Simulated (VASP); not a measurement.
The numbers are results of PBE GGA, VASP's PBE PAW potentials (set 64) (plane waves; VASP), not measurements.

The input files of a VASP run:

**INCAR**
```
SYSTEM  =  SnTe
PREC  =  Accurate; ENCUT  =  500; LREAL  =  .False.
LASPH  =  .True.
EDIFF  =  1E-6; NELM  =  100; ALGO  =  Normal
LMAXMIX  =  4
ISMEAR  =  1; SIGMA  =  0.1
GGA  =  PE
IBRION  =  2; NSW  =  40; ISIF  =  3
EDIFFG  =  -0.02; PSTRESS  =  300
LWAVE  =  .False.; LCHARG  =  .False.
```

KPOINTS:
```
Automatic mesh
0
Gamma
11 11 11
0 0 0
```

File POSCAR:
```
SnTe
1.0
  0.0000000000   2.8561970222   2.8561970222
  2.8561970222   0.0000000000   2.8561970222
  2.8561970222   2.8561970222   0.0000000000
Sn Te
1 1
direct
  0.0000000000   1.0000000000   0.0000000000
  0.5000000000   0.5000000000   0.5000000000
```

POTCAR, in this order: Sn_d Te (PBE.64 set). Program: vasp_std.

What VASP printed:

OUTCAR:
```
 ion  position               nearest neighbor table
   1  0.000  0.000  0.000-   2 2.86   2 2.86   2 2.86   2 2.86   2 2.86   2 2.86
   2  0.500  0.500  0.500-   1 2.86   1 2.86   1 2.86   1 2.86   1 2.86   1 2.86
  LATTYP: Found a face centered cubic cell.
 ALAT       =     5.7123940444
 Subroutine PRICEL returns:
 Original cell was already a primitive cell.
 Subroutine GETGRP returns: Found 48 space group operations
The static configuration has the point symmetry O_h .
The dynamic configuration has the point symmetry O_h .
 Subroutine INISYM returns: Found 48 space group operations
 Subroutine IBZKPT returns following result:
 Found     56 irreducible k-points:

 Following reciprocal coordinates:
            Coordinates               Weight
  0.000000  0.000000  0.000000      1.000000
  0.090909  0.000000  0.000000      8.000000
  0.181818  0.000000  0.000000      8.000000
  0.272727  0.000000  0.000000      8.000000
  0.363636  0.000000  0.000000      8.000000
  0.454545  0.000000  0.000000      8.000000
  0.090909  0.090909  0.000000      6.000000
  0.181818  0.090909  0.000000     24.000000
  0.272727  0.090909  0.000000     24.000000
  0.363636  0.090909  0.000000     24.000000
  0.454545  0.090909  0.000000     24.000000
 -0.454545  0.090909  0.000000     24.000000
 -0.363636  0.090909  0.000000     24.000000
 -0.272727  0.090909  0.000000     24.000000
 -0.181818  0.090909  0.000000     24.000000
 -0.090909  0.090909  0.000000     12.000000
  0.181818  0.181818  0.000000      6.000000
  0.272727  0.181818  0.000000     24.000000
  0.363636  0.181818  0.000000     24.000000
  0.454545  0.181818  0.000000     24.000000
 -0.454545  0.181818  0.000000     24.000000
 -0.363636  0.181818  0.000000     24.000000
 -0.272727  0.181818  0.000000     24.000000
 -0.181818  0.181818  0.000000     12.000000
  0.272727  0.272727  0.000000      6.000000
  0.363636  0.272727  0.000000     24.000000
  0.454545  0.272727  0.000000     24.000000
 -0.454545  0.272727  0.000000     24.000000
 -0.363636  0.272727  0.000000     24.000000
 -0.272727  0.272727  0.000000     12.000000
  0.363636  0.363636  0.000000      6.000000
  0.454545  0.363636  0.000000     24.000000
 -0.454545  0.363636  0.000000     24.000000
 -0.363636  0.363636  0.000000     12.000000
  0.454545  0.454545  0.000000      6.000000
 -0.454545  0.454545  0.000000     12.000000
  0.272727  0.181818  0.090909     24.000000
  0.363636  0.181818  0.090909     48.000000
  0.454545  0.181818  0.090909     48.000000
 -0.454545  0.181818  0.090909     48.000000
   k-points           NKPTS =     56   k-points in BZ     NKDIM =     56   number of bands    NBANDS=     14
   number of dos      NEDOS =    301   number of ions     NIONS =      2
   total plane-waves  NPLWV =  27000
   dimension x,y,z NGX =    30 NGY =   30 NGZ =   30
   dimension x,y,z NGXF=    60 NGYF=   60 NGZF=   60
   ions per type =               1   1
   PREC   = accura    normal or accurate (medium, high low for compatibility)
   ISTART =      0    job   : 0-new  1-cont  2-samecut
   ICHARG =      2    charge: 1-file 2-atom 10-const
   ISPIN  =      1    spin polarized calculation?
   LNONCOLLINEAR =      F non collinear calculations
   LSORBIT =      F    spin-orbit coupling
   INIWAV =      1    electr: 0-lowe 1-rand  2-diag
   ENCUT  =  500.0 eV  36.75 Ry    6.06 a.u.   7.36  7.36  7.36*2*pi/ulx,y,z
   NELM   =    100;   NELMIN=  2; NELMDL= -5     # of ELM steps
   EDIFF  = 0.1E-05   stopping-criterion for ELM
   LREAL  =      F    real-space projection
   NLSPLINE    = F    spline interpolate recip. space projectors
   LMAXMIX     =    4 max onsite mixed and CHGCAR
...
```

File OSZICAR:
```
       N       E                     dE             d eps       ncg     rms          rms(c)
DAV:   1     0.126182692748E+03    0.12618E+03   -0.97644E+03  1598   0.177E+03
DAV:   2     0.371442652185E+01   -0.12247E+03   -0.12012E+03  1640   0.391E+02
DAV:   3    -0.603685525715E+01   -0.97513E+01   -0.96242E+01  2036   0.970E+01
DAV:   4    -0.626596783983E+01   -0.22911E+00   -0.22904E+00  1848   0.163E+01
DAV:   5    -0.627461073954E+01   -0.86429E-02   -0.86427E-02  2232   0.294E+00    0.963E+00
DAV:   6    -0.625476698814E+01    0.19844E-01   -0.19596E-02  2062   0.139E+00    0.592E+00
DAV:   7    -0.624927032119E+01    0.54967E-02   -0.19318E-02  1916   0.117E+00    0.236E-01
DAV:   8    -0.624885194439E+01    0.41838E-03   -0.24640E-03  2046   0.532E-01    0.154E-01
DAV:   9    -0.624891785864E+01   -0.65914E-04   -0.19397E-04  1958   0.110E-01    0.514E-02
DAV:  10    -0.624892143193E+01   -0.35733E-05   -0.46646E-06  1928   0.173E-02    0.164E-02
DAV:  11    -0.624892255864E+01   -0.11267E-05   -0.46431E-06  1754   0.152E-02    0.143E-02
DAV:  12    -0.624892258815E+01   -0.29513E-07   -0.21929E-07  1096   0.471E-03
   1 F= 0.24768754E+01 E0= 0.24769288E+01  d E =0.247688E+01
```

File OUTCAR:
```
------------------------ aborting loop because EDIFF is reached ----------------------------------------
  FORCE on cell =-STRESS in cart. coord.  units (eV):
  Direction    XX          YY          ZZ          XY          YZ          ZX
  --------------------------------------------------------------------------------------
  Total        8.6981072      8.6981072      8.6981072      0.0000000      0.0000000      0.0000000
  in kB      299.0479671    299.0479671    299.0479671      0.0000000      0.0000000      0.0000000
  external PRESSURE =      -0.9520329 kB  Pullay stress =     300.0000000 kB
  volume of cell :       46.60
      direct lattice vectors                 reciprocal lattice vectors
     0.000000000  2.856197022  2.856197022    -0.175057952  0.175057952  0.175057952
     2.856197022  0.000000000  2.856197022     0.175057952 -0.175057952  0.175057952
     2.856197022  2.856197022  0.000000000     0.175057952  0.175057952 -0.175057952
 POSITION                                       TOTAL-FORCE (eV/Angst)
 -----------------------------------------------------------------------------------
      0.00000      0.00000      0.00000        -0.000000     -0.000000      0.000000
      2.85620      2.85620      2.85620         0.000000      0.000000     -0.000000
 -----------------------------------------------------------------------------------
    total drift:                               -0.000000      0.000000      0.000000
  FREE ENERGIE OF THE ION-ELECTRON SYSTEM (eV)
  ---------------------------------------------------
  free  energy   TOTEN  =        -6.2489225881 eV

  energy  without entropy=       -6.2487622620  energy(sigma->0) =       -6.24886915
  enthalpy is  TOTEN    =         2.4768753943 eV   P V=        8.7257979825

 reached required accuracy - stopping structural energy minimisation
```
(Selected blocks of OUTCAR.)

OUTCAR:
```
 val. band max:       11.2364028263   @ k =  -0.3636   0.0909   0.0000

 cond. band min:      11.3397469274   @ k =  -0.4545   0.1818   0.0909


 Fermi energy:        11.2716817905

 k-point     1 :       0.0000    0.0000    0.0000
  band No.  band energies     occupation
      1     -11.0381      2.00000
      2     -11.0381      2.00000
      3     -11.0074      2.00000
      4     -11.0074      2.00000
      5     -11.0074      2.00000
      6      -4.2026      2.00000
      7       8.0955      2.00000
      8       8.2076      2.00000
      9       8.2076      2.00000
     10       8.2076      2.00000
     11      15.1600      0.00000
     12      15.1600      0.00000
     13      15.1600      0.00000
     14      15.3736      0.00000

 k-point     2 :       0.0909    0.0000    0.0000
  band No.  band energies     occupation
      1     -11.0396      2.00000
      2     -11.0396      2.00000
      3     -11.0072      2.00000
      4     -11.0058      2.00000
      5     -11.0058      2.00000
      6      -4.0991      2.00000
      7       6.5486      2.00000
      8       8.2197      2.00000
      9       8.2197      2.00000
     10       9.5424      2.00000
     11      14.5092      0.00000
     12      14.5092      0.00000
     13      14.5255      0.00000
     14      15.3879      0.00000

 k-point     3 :       0.1818    0.0000    0.0000
  band No.  band energies     occupation
      1     -11.0444      2.00000
      2     -11.0444      2.00000
      3     -11.0067      2.00000
      4     -11.0012      2.00000
      5     -11.0012      2.00000
      6      -3.7929      2.00000
      7       4.9018      2.00000
      8       8.2662      2.00000
      9       8.2662      2.00000
     10      10.4902      2.00000
     11      13.4151      0.00000
     12      13.4151      0.00000
     13      13.7330      0.00000
     14      15.5121      0.00000

 k-point     4 :       0.2727    0.0000    0.0000
  band No.  band energies     occupation
...
```

Unless said otherwise, spin-orbit coupling is left out, though it shifts the bands of the heavy elements here. The printed band edges are only the highest and lowest levels on the 11 × 11 × 11 mesh, which misses the L point, so the small space between them doesn't show that the compressed cell has a gap.

The compound is SnTe in the rock salt structure, which distorts at low temperature. It was relaxed first under an external pressure of 30 GPa. Real SnTe leaves the rock salt structure well below this pressure, so the cell is hypothetical here, held in rock salt by its symmetry.
